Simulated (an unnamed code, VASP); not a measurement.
# Cross-check of SiO2 (amorphous SiO2) between VASP and the unnamed code, part 2 of 2

One calculation is typed for both programs; each brings its own data sets. How far apart do they land? Of the first pair: The structure shown is the start of the unnamed-code relaxation below; VASP solves that cell, so the two are compared at the walk's first step.

VASP 6.6.1 and the unnamed code.

So far: Set-up; the unnamed code: relaxation, PBE.

## Step 3: VASP: single point, PBE, start cell, pair 1

Level of this step: PBE; plane waves and PAW (Si, O) (VASP).

The same cell, functional, mesh and smearing now go to VASP, with its own data sets.

Lines of VASP's logs that name or quote its potential files are left out.

File INCAR:

```
SYSTEM = SiO2
PREC = Accurate
ENCUT = 520
EDIFF = 1E-06
NELM = 120
ISMEAR = -1
SIGMA = 0.025
LREAL = Auto
ALGO = Normal
GGA = PE
NBANDS = 304
LORBIT = 11
LWAVE = .FALSE.
LCHARG = .FALSE.
ISIF = 2
LASPH = .TRUE.
GGA_COMPAT = .FALSE.
EFERMI = MIDGAP
NCORE = 2
```

File POSCAR:

```
SiO2
1.0
   11.0806800000      0.0000000000      0.0000000000
    0.0000000000     11.0806800000      0.0000000000
    0.0000000000      0.0000000000     11.0806800000
Si O
30 60
Direct
    0.3622972597      0.7786345242      0.7092525007
    0.5127573398      0.0010017436      0.4160574983
    0.5196161246      0.7521830790      0.1124299231
    0.0604385290      0.1174837645      0.6407007512
    0.9758967861      0.6384174978      0.5396870950
    0.9104405145      0.5573394413      0.2990610685
    0.9434890277      0.8908298047      0.6650584621
    0.5151488898      0.7342238924      0.4895999163
    0.1817397488      0.2375305487      0.4605042290
    0.1711718053      0.0466668111      0.0270831754
    0.6251782382      0.5768869781      0.3214062675
    0.9366302429      0.8929776873      0.9434980525
    0.2206904269      0.4057332221      0.8652808311
    0.1987964638      0.4785807369      0.5911821296
    0.3846875824      0.9955165206      0.1960529498
    0.0636062047      0.3054595927      0.0552132180
    0.6706537866      0.1404336196      0.8621402297
    0.7790135623      0.2949367728      0.0675680554
    0.8346328926      0.4959984405      0.9130035341
    0.4202359422      0.1671377569      0.5875541934
    0.7946804709      0.4926412458      0.7067977778
    0.6099264666      0.1215809860      0.2041571456
    0.6741824509      0.9456008115      0.0187443370
    0.8042286213      0.1007699888      0.6383272507
    0.0181757798      0.6548063837      0.0478941726
    0.3727930055      0.5381980167      0.3963114177
    0.2956767996      0.6468195093      0.9654822628
    0.2771039322      0.1615785313      0.8088131775
    0.1405328915      0.4166260554      0.2802986820
    0.6279127274      0.2941786966      0.6482273651
    0.7624441821      0.2034532177      0.9563582740
    0.4816671901      0.7290798038      0.6364320601
    0.1299378738      0.4099026414      0.1349465917
    0.6062443821      0.2508781050      0.7891212453
    0.4959803911      0.2935469664      0.5870127104
    0.0040069743      0.4463083493      0.3340137970
    0.3279943108      0.7111206171      0.8337935939
    0.7584281831      0.5868773397      0.8198865052
    0.5583863084      0.8636473574      0.4382763513
    0.1147673247      0.5904240534      0.5473761538
    0.9280026136      0.1766407838      0.6614215012
    0.1235393496      0.1747275438      0.0778381832
    0.6789384767      0.0020756849      0.1541060657
    0.6062624315      0.0941729208      0.3485706653
    0.1750885325      0.2791435183      0.3210182047
    0.3348079721      0.4923885538      0.5330539281
    0.4538620373      0.8692426819      0.1688524531
    0.2891338799      0.5026406322      0.9502756149
    0.5029023490      0.4870459214      0.3387607981
    0.1623095333      0.6849760123      0.0210095409
    0.1541602140      0.1837342113      0.7310291426
    0.2644061556      0.0629203262      0.9150340954
    0.9427580257      0.7764866416      0.0290595884
    0.2883397048      0.8819133844      0.6558442262
    0.5912814015      0.6693993509      0.2105105463
    0.0608807402      0.9765375410      0.6743990441
    0.2003487151      0.4746730345      0.7371027771
    0.8397679565      0.9662042402      0.5857582748
    0.3963655660      0.6843533068      0.4140088875
    0.9251327536      0.6575228235      0.4040816990
    0.0560615413      0.9718898118      0.9762938737
    0.4115631893      0.6743809947      0.0504120686
    0.2539735828      0.5084435251      0.3117498204
    0.4683286585      0.1132872712      0.1540158185
    0.5028662501      0.0536790161      0.5500925936
    0.7632383572      0.5236230989      0.2926896183
    0.0904818116      0.1301003188      0.4964857752
    0.5917236126      0.0377413661      0.9341574705
    0.9765916893      0.6140056386      0.1816856005
    0.6845699000      0.2472501688      0.1729496746
    0.9622694636      0.5539371230      0.9564485212
    0.6807704942      0.4305421689      0.6389138573
    0.6199078035      0.8079377800      0.0173996542
    0.3829909356      0.1214275658      0.7200911857
    0.0932433750      0.3509261164      0.9179129801
    0.3830089850      0.0004061123      0.3436973182
    0.9231743900      0.2936733125      0.0993892072
    0.3151431140      0.2941425977      0.8597396550
    0.2507607836      0.9873942754      0.1365259172
    0.8130096709      0.9590476397      0.9786312753
    0.3166592664      0.1937335976      0.4899067566
    0.8625102431      0.3978185454      0.8020356151
    0.9738572001      0.7696910298      0.5960915756
    0.6294830281      0.6458628893      0.4540696058
    0.7147575781      0.1984535245      0.5741344394
    0.1415075609      0.3538320753      0.5417537552
    0.9181024991      0.8525108567      0.8042827696
    0.7434200789      0.0609529379      0.7646462130
    0.8866242866      0.5453275431      0.6084464130
    0.7549085435      0.4355779609      0.0230762011
```

File KPOINTS:

```
Automatic mesh
0
Gamma
1 1 1
0 0 0
```

PAW data sets: Si and O (PBE family, release 64).

Run with:

```
$ mpirun -np 8 vasp_gam
```

Numbers of over 12 decimals in the logs are rounded to 6 here.

What it wrote:

```text
[banner, memory and clock lines left out]
running    8 mpi-ranks, on    1 nodes
[...]
LDA part: xc-table for (Slater+PW92), standard interpolation
 POSCAR, INCAR and KPOINTS ok, starting setup
[...]
entering main loop
       N       E                     dE             d eps       ncg     rms          rms(c)
DAV:   1     0.445699273236E+04    0.44570E+04   -0.27991E+05   624   0.152E+03
DAV:   2    -0.385598277616E+03   -0.48426E+04   -0.46869E+04   752   0.373E+02
DAV:   3    -0.784249502085E+03   -0.39865E+03   -0.39619E+03   720   0.115E+02
DAV:   4    -0.792875751796E+03   -0.86262E+01   -0.85942E+01   760   0.182E+01
[...]
DAV:  19    -0.698110267662E+03    0.18974E-05   -0.35607E-06   624   0.419E-03    0.102E-02
DAV:  20    -0.698110265882E+03    0.17798E-05   -0.40123E-06   616   0.535E-03    0.364E-03
DAV:  21    -0.698110265951E+03   -0.69413E-07   -0.71842E-07   472   0.312E-03
   1 F= -.69811027E+03 E0= -.69811027E+03  d E =0.000000E+00
```

OUTCAR, selected parts (step 3):

```text
  Total       -4.1366313     31.3629962     33.4384439    -11.1294624     13.3068779      0.1934985
  in kB       -4.8714490     36.9342164     39.3783398    -13.1064637     15.6706682      0.2278710
  external PRESSURE =      23.8137024 kB  Pullay stress =       0.0000000 kB

 POSITION                                       TOTAL-FORCE (eV/Angst)
 -----------------------------------------------------------------------------------
      4.01450      8.62780      7.85900        -0.019889      0.112922     -0.143567
      5.68170      0.01110      4.61020        -0.033373     -0.092471      0.051608
      5.75770      8.33470      1.24580        -0.038481      0.054358      0.032173
      0.66970      1.30180      7.09940         0.016374      0.008401      0.073372
     10.81360      7.07410      5.98010         0.083590     -0.000572     -0.005082
     10.08830      6.17570      3.31380        -0.023737     -0.011840      0.063394
     10.45450      9.87100      7.36930         0.042354     -0.062433     -0.057652
      5.70820      8.13570      5.42510        -0.057773      0.079585     -0.031431
      2.01380      2.63200      5.10270         0.053855      0.033390     -0.021808
      1.89670      0.51710      0.30010        -0.069062      0.026895      0.076080
      6.92740      6.39230      3.56140        -0.050290      0.090141      0.059079
     10.37850      9.89480     10.45460         0.043401      0.032748     -0.017437
      2.44540      4.49580      9.58790        -0.002592      0.038546     -0.037601
[...]
-----------------------------------------------------------------------------------
    total drift:                                0.003376      0.005584     -0.012451

  FREE ENERGIE OF THE ION-ELECTRON SYSTEM (eV)
  ---------------------------------------------------
  free  energy   TOTEN  =      -698.1102659514 eV

  energy  without entropy=     -698.1102659514  energy(sigma->0) =     -698.11026595

[... 3 further parts left out ...]
[key lines of the parts left out:]
E-fermi :   2.6674
```

The run ends at a pressure of 2.38 GPa, with forces up to 0.20 eV/Å.

## Step 4: Side by side

Known differences besides the potentials themselves: the cutoff is 420 eV in the unnamed code and 520 eV in VASP (PREC = Accurate, projectors in real space). Total energies have different zeros and are not compared.

Forces on 8 of the 90 atoms, those with the largest forces and the largest differences (eV/Å; atoms numbered as in POSCAR):

```tsv
atom	unnamed code x, y, z	VASP x, y, z
Si1	-0.093, 0.223, -0.225	-0.020, 0.113, -0.144
Si11	-0.094, 0.118, 0.097	-0.050, 0.090, 0.059
Si19	0.044, -0.055, 0.124	0.065, -0.039, 0.184
Si21	0.025, -0.104, -0.086	0.019, -0.083, -0.184
O32	0.057, -0.148, 0.077	0.064, -0.154, 0.066
O37	0.114, -0.076, 0.064	0.113, -0.086, 0.081
O54	0.081, -0.117, 0.032	-0.018, 0.025, -0.043
O82	-0.117, 0.187, 0.011	-0.082, 0.095, 0.003
```

The forces differ by 25 meV/Å r.m.s., which is 52.2 % of the r.m.s. force of 0.048 eV/Å (both taken over all components).

## Step 5: unnamed code: relaxation, PBE

This run makes the geometry at which the two programs are then compared. The cell compared in this pair holds 1487.67 Å³, against 1360.50 Å³ for the pair before.

The structure compared here is the end of the unnamed-code relaxation.

This is the run of step 2 again, met here at its other cell.

## Step 6: VASP: single point, PBE, relaxed cell, pair 2

The same cell, functional, mesh and smearing now go to VASP, with its own data sets.

Changes to INCAR since step 3:

```diff
@@ -2,3 +2,3 @@
 PREC = Accurate
-ENCUT = 520
+ENCUT = 600
 EDIFF = 1E-06
```

File POSCAR:

```
SiO2
1.0
   10.6129120000     -0.4790090000      0.1792580000
   -0.4790090000     12.0862020000      0.2559990000
    0.1792580000      0.2559990000     11.6276000000
Si O
30 60
Direct
    0.4035100000      0.7849900000      0.7418900000
    0.4639600000      0.0054100000      0.4029500000
    0.4954900000      0.7578700000      0.1149100000
    0.0779800000      0.1058000000      0.6555900000
    0.9762500000      0.6480800000      0.5499300000
    0.9095400000      0.5851100000      0.3020300000
    0.9705400000      0.8846700000      0.6606600000
    0.4812700000      0.7538600000      0.4845300000
    0.1660200000      0.2759800000      0.4887200000
    0.1782900000      0.0635100000      0.0134300000
    0.6115900000      0.6207400000      0.3252400000
    0.9520200000      0.8966500000      0.9317400000
    0.2372100000      0.4083200000      0.8651500000
    0.1855700000      0.4845900000      0.6078000000
    0.3598800000      0.9739700000      0.1825200000
    0.0790800000      0.2953700000      0.0635400000
    0.6814400000      0.1158500000      0.8545200000
    0.7879400000      0.2595700000      0.0444800000
    0.8264900000      0.4814900000      0.9103800000
    0.4191800000      0.1948700000      0.5685900000
    0.8097400000      0.4762300000      0.7081100000
    0.6060100000      0.0911100000      0.1905100000
    0.6733400000      0.9406700000      0.0195500000
    0.8109600000      0.0599200000      0.6513500000
    0.0032200000      0.6624300000      0.0442300000
    0.3507400000      0.5563300000      0.3993000000
    0.2946400000      0.6308000000      0.9604000000
    0.2977200000      0.1829700000      0.8049600000
    0.1203700000      0.4243500000      0.2839100000
    0.6718300000      0.2537200000      0.6370900000
    0.7867800000      0.1811100000      0.9338700000
    0.4482900000      0.7277700000      0.6244300000
    0.1336900000      0.3892900000      0.1508300000
    0.6316800000      0.2156300000      0.7723500000
    0.5509300000      0.2738600000      0.5597500000
    0.9797400000      0.4681000000      0.3115900000
    0.3288300000      0.6955700000      0.8330900000
    0.7209000000      0.5214600000      0.8157700000
    0.5010600000      0.8859800000      0.4556500000
    0.1049300000      0.5902400000      0.5794000000
    0.9365300000      0.1257300000      0.7002800000
    0.1415600000      0.1768700000      0.0736600000
    0.6825600000      0.9861700000      0.1500700000
    0.5845700000      0.0736600000      0.3306100000
    0.1379500000      0.3088900000      0.3565400000
    0.3177900000      0.5023700000      0.5297000000
    0.4138300000      0.8526800000      0.1681000000
    0.3100500000      0.5001600000      0.9432500000
    0.4907800000      0.5247400000      0.3498100000
    0.1504400000      0.6449800000      0.0079500000
    0.1611700000      0.1758700000      0.7450700000
    0.2909500000      0.0966900000      0.9159700000
    0.9824700000      0.7897900000      0.0103000000
    0.4250300000      0.9087500000      0.7621500000
    0.5762900000      0.6942600000      0.2106600000
    0.0970700000      0.9730300000      0.6505800000
    0.2088600000      0.4727400000      0.7441700000
    0.8538500000      0.9452100000      0.5973700000
    0.3643400000      0.6924300000      0.4137000000
    0.9532500000      0.6569100000      0.4121300000
    0.0591300000      0.9982300000      0.9521500000
    0.3976900000      0.6706700000      0.0531400000
    0.2356300000      0.5181700000      0.3141900000
    0.4629500000      0.0777400000      0.1392300000
    0.4246700000      0.0788500000      0.5071400000
    0.7519700000      0.5734400000      0.3054200000
    0.0965000000      0.1544300000      0.5226900000
    0.5970200000      0.0325300000      0.9464500000
    0.9684500000      0.6463200000      0.1820600000
    0.6834600000      0.2087800000      0.1448600000
    0.9048800000      0.5780100000      0.9777200000
    0.7550200000      0.3729900000      0.6347100000
    0.5976600000      0.8178900000      0.0190800000
    0.3952500000      0.1565000000      0.7036300000
    0.1087700000      0.3533200000      0.9347500000
    0.3412200000      0.9851700000      0.3216400000
    0.9290900000      0.2675500000      0.0946400000
    0.3299700000      0.3100800000      0.8440100000
    0.2305100000      0.9820200000      0.1134500000
    0.8160500000      0.9343300000      0.9714100000
    0.3160400000      0.2689000000      0.5094500000
    0.9150300000      0.4376700000      0.8021800000
    0.9930100000      0.7727100000      0.5963100000
    0.6098000000      0.6978200000      0.4400300000
    0.7423700000      0.1532200000      0.5755200000
    0.1096900000      0.3700400000      0.5685400000
    0.9434500000      0.8595000000      0.7985100000
    0.7249500000      0.0244000000      0.7658300000
    0.8565000000      0.5762100000      0.6155600000
    0.7612600000      0.3867700000      0.0029100000
```

KPOINTS is that of step 3.

Run with:

```
$ mpirun -np 8 vasp_gam
```

What it wrote:

```text
[... set-up lines as in an earlier step ...]
 entering main loop
       N       E                     dE             d eps       ncg     rms          rms(c)
DAV:   1     0.482363965943E+04    0.48236E+04   -0.29590E+05   624   0.169E+03
DAV:   2    -0.333475882724E+03   -0.51571E+04   -0.50070E+04   760   0.384E+02
DAV:   3    -0.786651902049E+03   -0.45318E+03   -0.45047E+03   728   0.122E+02
DAV:   4    -0.796673905777E+03   -0.10022E+02   -0.99829E+01   728   0.196E+01
[...]
DAV:  18    -0.701882523068E+03    0.20866E-05   -0.21373E-05   712   0.113E-02    0.136E-02
DAV:  19    -0.701882521385E+03    0.16835E-05   -0.52728E-06   704   0.491E-03    0.770E-03
DAV:  20    -0.701882520404E+03    0.98069E-06   -0.93475E-07   480   0.611E-03
   1 F= -.70188252E+03 E0= -.70188252E+03  d E =0.000000E+00
```

From OUTCAR (step 6):

```text
  Total       -1.0041959     -0.5602145     -0.5093055      0.1725665      0.0326217     -0.1186200
  in kB       -1.0814869     -0.6033330     -0.5485057      0.1858486      0.0351325     -0.1277499
  external PRESSURE =      -0.7444419 kB  Pullay stress =       0.0000000 kB

 POSITION                                       TOTAL-FORCE (eV/Angst)
 -----------------------------------------------------------------------------------
      4.03939      9.48419      8.89969        -0.027459     -0.165354     -0.021590
      4.99361     -0.05370      4.76989         0.020586     -0.009293      0.062282
      4.91616      8.95184      1.61896        -0.006201     -0.045828      0.015037
      0.89444      1.40920      7.66400         0.025732      0.013050      0.010248
     10.14900      7.50597      6.73527        -0.001910      0.052056     -0.013730
      9.42674      6.71340      3.82471        -0.024849      0.008601     -0.011738
      9.99492     10.39653      8.08234         0.006837     -0.076253     -0.021355
      4.83343      9.00481      5.91318         0.022261      0.032220      0.037836
      1.71737      3.38114      5.78305         0.007552     -0.007697     -0.047283
[...]
3.52746      6.65813      4.84819        -0.015874     -0.026237     -0.030523
      2.99699      7.72870     11.38145         0.000127      0.002564      0.015595
      3.21633      2.27487      9.45996         0.047081     -0.011684      0.023368
      1.12510      5.14380      3.43140         0.001283      0.005039     -0.030710
[...]
-----------------------------------------------------------------------------------
    total drift:                                0.026454      0.006993     -0.006147

  FREE ENERGIE OF THE ION-ELECTRON SYSTEM (eV)
  ---------------------------------------------------
  free  energy   TOTEN  =      -701.8825204041 eV

  energy  without entropy=     -701.8825204041  energy(sigma->0) =     -701.88252040

[... 1 part as in an earlier step ...]

[... 2 further parts left out ...]
[key lines of the parts left out:]
E-fermi :   2.0602
```

The run ends at a pressure of -0.07 GPa, with forces up to 0.19 eV/Å.

## Step 7: Differences

What differs besides the data sets and the points named for the pairs above, as far as they apply: the cutoff is 420 eV in the unnamed code and 600 eV in VASP (PREC = Accurate, projectors in real space). Total energies have different zeros and are not compared.

Both answers:

```tsv
quantity	unnamed code	VASP	difference
pressure (GPa)	-0.01	-0.07	+0.06
gap on the k mesh (eV)	4.017	4.012	+0.005
```

Forces on 7 of the 90 atoms, those with the largest forces and the largest differences (eV/Å; atoms numbered as in POSCAR):

```tsv
atom	unnamed code x, y, z	VASP x, y, z
Si1	-0.002, -0.004, 0.000	-0.027, -0.165, -0.022
Si7	0.001, 0.007, 0.000	0.007, -0.076, -0.021
Si11	0.001, -0.001, 0.000	0.060, -0.035, -0.035
Si19	-0.003, -0.009, -0.004	-0.006, 0.027, 0.094
Si21	0.001, 0.004, 0.009	-0.024, 0.008, -0.097
O54	-0.001, 0.007, 0.000	0.019, 0.184, 0.032
O82	0.001, 0.007, -0.003	0.075, -0.030, -0.006
```

The forces differ by 26 meV/Å r.m.s., where the r.m.s. force is 0.003 eV/Å in the unnamed code and 0.026 eV/Å in VASP: the atoms lie near their places of rest in the unnamed code, so a percentage would say little (all taken over all components). A gap on the mesh is an upper bound, since the band edges may lie between its points.

## Step 8: Outcome

| Property | Result |
| --- | --- |
| r.m.s. force difference (single point, PBE, start cell, pair 1) | 25 meV/Å |
| r.m.s. force difference (single point, PBE, relaxed cell, pair 2) | 26 meV/Å |

What this shows: The r.m.s. force difference is 26 meV/Å (single point, PBE, relaxed cell, pair 2), beyond the 12 meV/Å picked in this series as the mark of a large difference. What causes the difference of the single point, PBE, start cell, pair 1 pair stays open here. What causes the difference of the single point, PBE, relaxed cell, pair 2 pair stays open here. How closely two codes agree says nothing of how well the functional describes the real material.

[Lines on the potential files, build, host, timing and source positions are cut from VASP's logs without a mark.]

[Logs are printed without paths, hosts, clocks, repeated set-up lines and the standing remarks that a program may print on its own settings, such as how far it seeks lower states.]

[Hosts, paths, dates, database ids (printed as entryN), source tags and the programs' standing remarks are cut or masked in the printed files.]

[VASP runs that did not converge can be left out without a line of their own.]
